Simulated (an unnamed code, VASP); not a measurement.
# RbVS3: VASP beside the unnamed code, part 2 of 3

Wanted: the spread between two codes on one cell, functional and k mesh. The cell is generated by rule, not measured, and may not be a known phase. The cell is taken from a series of runs on this material, whose earlier steps may have relaxed, scaled, displaced or heated it; both programs get it as it stands.

VASP 6.6.1 and the unnamed code.

So far: The structure; the unnamed code: relaxation of cell and atoms, PBEsol.

## (3) VASP: relaxation of cell and atoms, PBEsol

Level of this step: PBEsol, no spin polarisation; plane waves and PAW (Rb_sv, V_sv, S); invented cell (VASP).

The same cell, functional, mesh and smearing now go to VASP, with its own data sets.

Lines of VASP's logs that name or quote its potential files are left out.

The input, INCAR:

```
SYSTEM = RbVS3
PREC = Accurate
ENCUT = 500
EDIFF = 1E-07
NELM = 120
ISMEAR = 1
SIGMA = 0.2
LREAL = .FALSE.
ALGO = Normal
GGA = PS
NBANDS = 100
LASPH = .TRUE.
LORBIT = 11
LWAVE = .FALSE.
LCHARG = .FALSE.
ISIF = 3
IBRION = 2
NSW = 80
EDIFFG = -0.005
GGA_COMPAT = .FALSE.
NELMIN = 4
KPAR = 4
```

The input, POSCAR:

```
RbVS3
1.0
    0.0000000000     -4.6426620000     -4.6426620000
    0.0000000000     -4.6426620000      4.6426620000
   -9.2853250000     -4.6426620000      0.0000000000
Rb V S
4 4 12
Direct
    0.7500001885      0.7500001885      0.4999998385
    0.2500001885      0.2500001885      0.4999998385
    0.5000001885      0.5000001885      0.9999998385
    0.0000001885      0.0000001885      0.9999998385
    0.3750001750      0.8750001750      0.2499998654
    0.8750001750      0.3750001750      0.2499998654
    0.1250002019      0.6250002019      0.7499998115
    0.6250002019      0.1250002019      0.7499998115
    0.6293080484      0.6206923016      0.2499998654
    0.1206923016      0.1293080484      0.2499998654
    0.3793080753      0.3706923286      0.7499998115
    0.8706923286      0.8793080753      0.7499998115
    0.6206923016      0.1206923016      0.2499998654
    0.1293080484      0.6293080484      0.2499998654
    0.3706923286      0.8706923286      0.7499998115
    0.8793080753      0.3793080753      0.7499998115
    0.2500001885      0.7500001885      0.4999998385
    0.7500001885      0.2500001885      0.4999998385
    0.0000001885      0.5000001885      0.9999998385
    0.5000001885      0.0000001885      0.9999998385
```

The input, KPOINTS:

```
Automatic mesh
0
Gamma
6 6 6
0 0 0
```

The projector-augmented-wave data sets are Rb_sv, V_sv and S (PBE family, release 64).

On the command line:

```sh
> mpirun -np 4 vasp_std
```

Numbers of over 12 decimals in the logs are rounded to 6 here.

The program printed:

```text
[banner, memory and clock lines left out]
running    4 mpi-ranks, on    1 nodes
 distrk:  each k-point on    1 cores,    4 groups
 distr:  one band on    1 cores,    1 groups

 POSCAR found type information on POSCAR RbV S
 POSCAR found :  3 types and      20 ions
|                                                                             |
|               ----> ADVICE to this user running VASP <----                  |
|                                                                             |
|     You have a (more or less) 'large supercell' and for larger cells it     |
|     might be more efficient to use real-space projection operators.         |
|     Therefore, try LREAL= Auto in the INCAR file.                           |
|     Mind: For very accurate calculation, you might also keep the            |
|     reciprocal projection scheme (i.e. LREAL=.FALSE.).                      |
|                                                                             |

|                                                                             |
|               ----> ADVICE to this user running VASP <----                  |
|                                                                             |
|     You enforced a specific xc type in the INCAR file but a different       |
|     [... a line on the potential file left out ...]
|     I HOPE YOU KNOW WHAT YOU ARE DOING!                                     |
|                                                                             |

 LDA part: xc-table for (Slater+PW92), standard interpolation
 POSCAR, INCAR and KPOINTS ok, starting setup
 FFT: planning ... GRIDC
 FFT: planning ... GRID_SOFT
 FFT: planning ... GRID
 WAVECAR not read
 entering main loop
       N       E                     dE             d eps       ncg     rms          rms(c)
DAV:   1     0.153073056293E+04    0.15307E+04   -0.79135E+04  6624   0.147E+03
DAV:   2     0.245003773669E+02   -0.15062E+04   -0.14514E+04  7128   0.373E+02
DAV:   3    -0.131570395122E+03   -0.15607E+03   -0.14818E+03  7856   0.116E+02
DAV:   4    -0.137387740930E+03   -0.58173E+01   -0.57913E+01  7512   0.219E+01
DAV:   5    -0.137624472390E+03   -0.23673E+00   -0.23662E+00  8832   0.414E+00    0.513E+01
DAV:   6    -0.180241788338E+03   -0.42617E+02   -0.16928E+02  6852   0.618E+01    0.917E+01
DAV:   7    -0.117454998939E+03    0.62787E+02   -0.26749E+02  6376   0.897E+01    0.305E+01
DAV:   8    -0.111238064861E+03    0.62169E+01   -0.21065E+01  6348   0.151E+01    0.899E+00
DAV:   9    -0.110537596841E+03    0.70047E+00   -0.14144E+00  7268   0.496E+00    0.335E+00
DAV:  10    -0.110520075822E+03    0.17521E-01   -0.23975E-01  6332   0.187E+00    0.299E+00
DAV:  11    -0.110452786327E+03    0.67289E-01   -0.21212E-01  6492   0.271E+00    0.174E+00
DAV:  12    -0.110449469609E+03    0.33167E-02   -0.34275E-02  6476   0.110E+00    0.786E-01
DAV:  13    -0.110445629860E+03    0.38397E-02   -0.89096E-03  7288   0.577E-01    0.418E-01
DAV:  14    -0.110444883403E+03    0.74646E-03   -0.84780E-04  7560   0.131E-01    0.251E-01
DAV:  15    -0.110444553526E+03    0.32988E-03   -0.29006E-04  7652   0.745E-02    0.116E-01
DAV:  16    -0.110444514505E+03    0.39021E-04   -0.33390E-05  6872   0.204E-02    0.820E-02
DAV:  17    -0.110444496035E+03    0.18470E-04   -0.12289E-05  6520   0.171E-02    0.516E-02
DAV:  18    -0.110444474107E+03    0.21928E-04   -0.41233E-05  7448   0.336E-02    0.159E-02
DAV:  19    -0.110444473543E+03    0.56478E-06   -0.44225E-06  6052   0.878E-03    0.100E-02
DAV:  20    -0.110444473317E+03    0.22545E-06   -0.30003E-07  5348   0.251E-03    0.619E-03
DAV:  21    -0.110444473216E+03    0.10151E-06   -0.40369E-07  5736   0.300E-03    0.916E-04
DAV:  22    -0.110444473233E+03   -0.17762E-07   -0.35443E-08  3152   0.780E-04
   1 F= -.11044447E+03 E0= -.11045034E+03  d E =-.110444E+03
[...]
2 F= -.11044489E+03 E0= -.11045082E+03  d E =-.413725E-03
[...]
3 F= -.11044497E+03 E0= -.11045088E+03  d E =-.498790E-03
[...]
4 F= -.11044497E+03 E0= -.11045088E+03  d E =-.498360E-03
[...]
5 F= -.11044500E+03 E0= -.11045095E+03  d E =-.288113E-04
 trial-energy change:   -0.000029  1 .order   -0.000029   -0.000033   -0.000025
 step:   3.6545(harm=  3.6545)  dis= 0.00114  next Energy=  -110.445036 (dE=-0.644E-04)
 bond charge predicted
       N       E                     dE             d eps       ncg     rms          rms(c)
DAV:   1    -0.110445126455E+03   -0.12610E-03   -0.25372E-02  6708   0.950E-01    0.126E-01
DAV:   2    -0.110445140777E+03   -0.14322E-04   -0.22575E-03  6024   0.202E-01    0.764E-02
DAV:   3    -0.110445140523E+03    0.25397E-06   -0.21370E-04  6676   0.856E-02    0.978E-02
DAV:   4    -0.110445054334E+03    0.86189E-04   -0.14128E-04  6584   0.738E-02    0.387E-02
DAV:   5    -0.110445033774E+03    0.20560E-04   -0.38166E-05  6280   0.292E-02    0.867E-03
DAV:   6    -0.110445033904E+03   -0.12995E-06   -0.45587E-06  6540   0.769E-03    0.374E-03
DAV:   7    -0.110445033840E+03    0.63807E-07   -0.37136E-07  5768   0.210E-03
   6 F= -.11044503E+03 E0= -.11045112E+03  d E =-.622470E-04
 curvature:  -1.85 expect dE=-0.402E-04 dE for cont linesearch -0.148E-06
 trial: gam= 0.66927 g(F)=  0.866E-05 g(S)=  0.130E-04 ort =-0.169E-05 (trialstep = 0.148E+01)
 search vector abs. value=  0.355E-04
 reached required accuracy - stopping structural energy minimisation
```

Hardware: 4 MPI ranks of Intel Xeon Platinum 8488C (Sapphire Rapids), shared host.

Parts of OUTCAR (step 3):

```text
ion  position               nearest neighbor table
   1  0.750  0.750  0.500-  17 3.28  18 3.28  18 3.28  17 3.28  12 3.28  16 3.28  15 3.28  11 3.28
                            10 3.28  14 3.28  13 3.28   9 3.28   7 4.02   8 4.02   5 4.02   6 4.02
   2  0.250  0.250  0.500-  17 3.28  18 3.28  17 3.28  18 3.28  11 3.28  16 3.28  15 3.28  12 3.28
                             9 3.28  14 3.28  13 3.28  10 3.28   7 4.02   8 4.02   6 4.02   5 4.02
   3  0.500  0.500  1.000-  19 3.28  20 3.28  20 3.28  19 3.28   9 3.28  14 3.28  13 3.28  12 3.28
                            10 3.28  16 3.28  15 3.28  11 3.28   5 4.02   6 4.02   7 4.02   8 4.02
   4  0.000  0.000  1.000-  19 3.28  20 3.28  19 3.28  20 3.28  10 3.28  14 3.28  13 3.28  11 3.28
                             9 3.28  16 3.28  15 3.28  12 3.28   5 4.02   6 4.02   8 4.02   7 4.02
   5  0.375  0.875  0.250-  14 2.28  13 2.28  17 2.32  20 2.32   9 2.36  10 2.36   2 4.02   1 4.02
                             1 4.02   2 4.02   3 4.02   4 4.02   4 4.02   3 4.02
   6  0.875  0.375  0.250-   9 2.28  10 2.28  18 2.32  19 2.32  13 2.36  14 2.36   1 4.02   2 4.02
                             1 4.02   2 4.02   3 4.02   4 4.02   3 4.02   4 4.02
   7  0.125  0.625  0.750-  16 2.28  15 2.28  17 2.32  19 2.32  11 2.36  12 2.36   1 4.02   2 4.02
                             1 4.02   2 4.02   4 4.02   3 4.02   3 4.02   4 4.02
   8  0.625  0.125  0.750-  11 2.28  12 2.28  18 2.32  20 2.32  15 2.36  16 2.36   1 4.02   2 4.02
                             2 4.02   1 4.02   3 4.02   4 4.02   3 4.02   4 4.02
   9  0.629  0.621  0.250-   6 2.28   5 2.36   2 3.28   1 3.28   3 3.28   4 3.28
  10  0.121  0.129  0.250-   6 2.28   5 2.36   1 3.28   2 3.28   4 3.28   3 3.28
  11  0.379  0.371  0.750-   8 2.28   7 2.36   2 3.28   1 3.28   4 3.28   3 3.28
  12  0.871  0.879  0.750-   8 2.28   7 2.36   1 3.28   2 3.28   3 3.28   4 3.28
  13  0.621  0.121  0.250-   5 2.28   6 2.36   1 3.28   2 3.28   3 3.28   4 3.28
  14  0.129  0.629  0.250-   5 2.28   6 2.36   1 3.28   2 3.28   3 3.28   4 3.28
  15  0.371  0.871  0.750-   7 2.28   8 2.36   1 3.28   2 3.28   3 3.28   4 3.28
  16  0.879  0.379  0.750-   7 2.28   8 2.36   1 3.28   2 3.28   3 3.28   4 3.28
  17  0.250  0.750  0.500-   7 2.32   5 2.32   1 3.28   2 3.28   2 3.28   1 3.28
  18  0.750  0.250  0.500-   8 2.32   6 2.32   1 3.28   2 3.28   1 3.28   2 3.28
  19  0.000  0.500  1.000-   6 2.32   7 2.32   3 3.28   4 3.28   4 3.28   3 3.28
  20  0.500  0.000  1.000-   5 2.32   8 2.32   3 3.28   4 3.28   3 3.28   4 3.28

  LATTYP: Found a body centered tetragonal cell.
 ALAT       =     6.5657155659
 C/A-ratio  =     2.8284274294

 Subroutine GETGRP returns: Found 16 space group operations
 (whereof  8 operations were pure point group operations)

The static configuration has the point symmetry D_4 .
 The point group associated with its full space group is D_4h.

 Found     30 irreducible k-points:

   k-points           NKPTS =     30   k-points in BZ     NKDIM =     30   number of bands    NBANDS=    100

   dimension x,y,z NGX =    48 NGY =   48 NGZ =   80
   dimension x,y,z NGXF=    96 NGYF=   96 NGZF=  160

   ENCUT  =  500.0 eV  36.75 Ry    6.06 a.u.  11.97 11.97 18.93*2*pi/ulx,y,z

   NELECT =     160.0000    total number of electrons

 k-points in reciprocal lattice and weights: Automatic mesh
   0.00000000  0.00000000  0.00000000       0.005
   0.16666667  0.00000000 -0.00000000       0.037
   0.33333333  0.00000000  0.00000000       0.037
   0.50000000  0.00000000 -0.00000000       0.019
   0.16666667  0.16666667 -0.00000000       0.037
   0.33333333  0.16666667  0.00000000       0.074
   0.50000000  0.16666667  0.00000000       0.074
  -0.33333333  0.16666667 -0.00000000       0.074
  -0.16666667  0.16666667  0.00000000       0.019
[...]
-0.16666667 -0.16666667  0.33333333       0.019
   0.00000000  0.00000000  0.50000000       0.005

 average (electrostatic) potential at core
       1 -33.1943       2 -33.1943       3 -33.1965       4 -33.1965       5 -76.9619
       6 -76.9619       7 -76.9619       8 -76.9619       9 -86.8473      10 -86.8473
      11 -86.8473      12 -86.8473      13 -86.8473      14 -86.8473      15 -86.8473
      16 -86.8473      17 -86.8332      18 -86.8332      19 -86.8460      20 -86.8460

 E-fermi :   4.3729

 k-point     1 :       0.0000    0.0000    0.0000
  band No.  band energies     occupation
    ...
     78       3.8364      2.00099
     79       3.8364      2.00099
     80       4.2703      1.75428
     81       4.2703      1.75428
     82       4.2739      1.73509
     83       4.7287     -0.03050
     84       4.7291     -0.03037
     85       4.7568     -0.02058
     86       4.7693     -0.01696
     87       4.8041     -0.00937
    ...

 k-point     2 :       0.1667    0.0000   -0.0000
  band No.  band energies     occupation
    ...
     78       4.0253      2.03381
     79       4.0278      2.03490
     80       4.0924      2.06335
     81       4.1465      2.06793
     82       4.3254      1.38997
     83       4.5625     -0.03771
     84       4.5819     -0.05837
     85       5.0812     -0.00001
     86       5.1973     -0.00000
     87       5.2903     -0.00000
    ...

 k-point     3 :       0.3333    0.0000    0.0000
  band No.  band energies     occupation
    ...
     77       3.9368      2.00854
     78       3.9670      2.01451
     79       4.0732      2.05540
     80       4.2535      1.83755
     81       4.4186      0.62488
     82       4.4952      0.14980
     83       4.5314      0.02400
     84       4.5814     -0.05797
     85       5.0378     -0.00003
     86       5.1352     -0.00000
    ...

  Total        0.0666661     -0.0218225     -0.0218225     -0.0000000      0.0000000      0.0000000
  in kB        0.2662576     -0.0871570     -0.0871570     -0.0000000      0.0000000      0.0000000
  external PRESSURE =       0.0306479 kB  Pullay stress =       0.0000000 kB

  energy-cutoff  :      500.00
  volume of cell :      401.16
      direct lattice vectors                 reciprocal lattice vectors
     0.000000000 -4.647729752 -4.647729752     0.053847830 -0.107579405 -0.107579405
    -0.000000000 -4.647729752  4.647729752     0.053847830 -0.107579405  0.107579405
    -9.285425303 -4.647729752  0.000000000    -0.107695659  0.000000000 -0.000000000

 POSITION                                       TOTAL-FORCE (eV/Angst)
 -----------------------------------------------------------------------------------
     -4.64271     -9.29546      0.00000         0.000000      0.000000     -0.000000
     -4.64271     -4.64773      0.00000         0.000000      0.000000     -0.000000
     -9.28542     -9.29546      0.00000         0.000000      0.000000     -0.000000
     -9.28542     -4.64773      0.00000         0.000000     -0.000000     -0.000000
     -2.32038     -6.97160      2.32386        -0.000756      0.000000     -0.000000
     -2.32038     -6.97160     -2.32386        -0.000756      0.000000     -0.000000
     -6.96504     -6.97160      2.32386         0.000756     -0.000000     -0.000000
     -6.96504     -6.97160     -2.32386         0.000756     -0.000000     -0.000000
     -2.32093     -6.97160     -0.04125         0.001270      0.000000     -0.004533
     -2.32093     -2.32387      0.04125         0.001270     -0.000000      0.004533
     -6.96449     -6.97160     -0.04125        -0.001270      0.000000     -0.004533
     -6.96449    -11.61933      0.04125        -0.001270      0.000000      0.004533
     -2.32093     -4.60648     -2.32386         0.001270      0.004533     -0.000000
     -2.32093     -4.68898      2.32386         0.001270     -0.004533     -0.000000
     -6.96449     -9.25421      2.32386        -0.001270      0.004533     -0.000000
     -6.96449     -9.33671     -2.32386        -0.001270     -0.004533     -0.000000
     -4.64271     -6.97160      2.32386         0.000000     -0.000000     -0.000000
     -4.64271     -6.97160     -2.32386         0.000000      0.000000     -0.000000
     -9.28542     -6.97160      2.32386         0.000000      0.000000     -0.000000
     -9.28542     -6.97160     -2.32386         0.000000     -0.000000     -0.000000
 -----------------------------------------------------------------------------------
    total drift:                               -0.011883      0.007932      0.000149

  FREE ENERGIE OF THE ION-ELECTRON SYSTEM (eV)
  ---------------------------------------------------
  free  energy   TOTEN  =      -110.4450338399 eV

  energy  without entropy=     -110.4632897042  energy(sigma->0) =     -110.45111913

 reached required accuracy - stopping structural energy minimisation

 total charge
# of ion       s       p       d       tot
------------------------------------------
    1        1.942   5.344   0.049   7.334
    2        1.942   5.344   0.049   7.334
    3        1.942   5.344   0.049   7.334
    4        1.942   5.344   0.049   7.334
    5        2.251   6.245   3.006  11.501
    6        2.251   6.245   3.006  11.501
    7        2.251   6.245   3.006  11.501
    8        2.251   6.245   3.006  11.501
    9        1.345   2.345   0.000   3.690
   10        1.345   2.345   0.000   3.690
   11        1.345   2.345   0.000   3.690
   12        1.345   2.345   0.000   3.690
   13        1.345   2.345   0.000   3.690
   14        1.345   2.345   0.000   3.690
   15        1.345   2.345   0.000   3.690
   16        1.345   2.345   0.000   3.690
   17        1.345   2.345   0.000   3.690
   18        1.345   2.345   0.000   3.690
   19        1.345   2.345   0.000   3.690
   20        1.345   2.345   0.000   3.690
--------------------------------------------------
tot         32.913  74.491  12.219 119.622

[... 3 further parts left out ...]
```

CONTCAR:

```
RbVS3
   1.00000000000000
     0.0000000000000000   -4.6477297518382130   -4.6477297518382130
    -0.0000000000000000   -4.6477297518382130    4.6477297518382130
    -9.2854253034268623   -4.6477297518382130    0.0000000000000000
  Rb              V               S
     4     4    12
Direct
     0.7500001885000032    0.7500001885000032    0.4999998385000026
     0.2500001885000032    0.2500001885000032    0.4999998385000026
     0.5000001885000032    0.5000001885000032    0.9999998385000026
     0.0000001885000032    0.0000001885000032    0.9999998385000026
     0.3750526248466204    0.8750526248466205    0.2498949657067520
     0.8750526248466205    0.3750526248466204    0.2498949657067520
     0.1249477520533770    0.6249477520533769    0.7501047111932443
     0.6249477520533769    0.1249477520533770    0.7501047111932443
     0.6294606487700078    0.6205855169853741    0.2499540496446179
     0.1205855169853742    0.1294606487700079    0.2499540496446179
     0.3794148599146303    0.3705397282299913    0.7500456272553785
     0.8705397282299914    0.8794148599146304    0.7500456272553785
     0.6205855169853741    0.1205855169853742    0.2499540496446179
     0.1294606487700079    0.6294606487700078    0.2499540496446179
     0.3705397282299913    0.8705397282299914    0.7500456272553785
     0.8794148599146304    0.3794148599146303    0.7500456272553785
     0.2500001885000032    0.7500001885000032    0.4999998385000026
     0.7500001885000032    0.2500001885000032    0.4999998385000026
     0.0000001885000032    0.5000001885000032    0.9999998385000026
     0.5000001885000032    0.0000001885000032    0.9999998385000026
```

This run has no spin polarisation, so a moment on V, if there is one, isn't seen. The run keeps the 16 symmetry operations of its start, so it cannot find a distortion of lower symmetry.

## (4) Side by side

Known differences besides the potentials themselves: the cutoff is 420 eV in the unnamed code and 500 eV in VASP; the unnamed code makes its cores anew for this functional, VASP keeps those of its PBE data sets; the unnamed code adds a Pulay correction to the stress that steers its cell, VASP none. Total energies have different zeros and are not compared.

The two programs side by side:

| quantity | unnamed code | VASP | difference |
| --- | --- | --- | --- |
| volume (Å³) | 400.90 | 401.16 | -0.06 % |
| edge a after relaxation, in the typed setting (Å) | 6.571 | 6.573 | -0.03 % |
| edge c after relaxation, in the typed setting (Å) | 10.383 | 10.384 | -0.01 % |

[end of part 2 of 3]

[Lines on the potential files, build, host, timing and source positions are cut from VASP's logs without a mark.]

[Logs are printed without paths, hosts, clocks, repeated set-up lines and the standing remarks that a program may print on its own settings, such as how far it seeks lower states.]

[Hosts, paths, dates, database ids (printed as entryN), source tags and the programs' standing remarks are cut or masked in the printed files.]

[VASP runs that did not converge can be left out without a line of their own.]
